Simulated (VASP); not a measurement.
Consider the following.

```yaml
crystal:
  lattice:
    - [0.00000, 2.82722, 2.82722]
    - [2.82722, 0.00000, 2.82722]
    - [2.82722, 2.82722, 0.00000]
  atoms:
    - { symbol: Li, position: [0.25000, 0.25000, 0.25000] }
    - { symbol: Li, position: [0.75000, 0.75000, 0.75000] }
    - { symbol: S, position: [0.00000, 0.00000, 0.00000] }
```

Computed with PBEsol GGA, VASP's PBE PAW potentials (set 64) (plane waves; VASP). Settings: 600 eV cut-off, 6×6×6 Γ-centred mesh, Gaussian smearing of 0.050 eV, potentials Li_sv S.

Stress in GPa, positive for a compressed cell; the cube axes lie along x, y and z, and the ions stay on their sites.

| strain | σxx | σyy | σzz |
|---|---|---|---|
| none | -0.02 | -0.02 | -0.02 |
| εxx = -0.5 %, εyy = -0.5 %, εzz = -0.5 % | 0.64 | 0.64 | 0.64 |
| εxx = -1.5 %, εzz = -1.5 % | 1.68 | 0.67 | 1.68 |
| εxx = -0.5 %, εzz = -0.5 % | 0.53 | 0.20 | 0.53 |
| εxx = +2.0 %, εyy = +2.0 %, εzz = +2.0 % | -2.26 | -2.26 | -2.26 |

Problem. Fit C11 and C12 to these rows, and predict the stress for εxx = +4.0 %, εyy = +4.0 %.

Solution. Least squares on Δσ_i = −C11 ε_i − C12 (ε_j + ε_k) over all components shown gives C11 = 84 GPa and C12 = 17 GPa, and so σxx, σyy, σzz = -4.06, -4.06, -1.37 GPa. The run gave -3.68, -3.68, -1.30 GPa; the difference holds the non-linear terms and numerical noise.

Left out are shears, moved atoms, failed runs and, from the fit, strains over 2.5 %.

The compound is Li2S in the antifluorite structure.
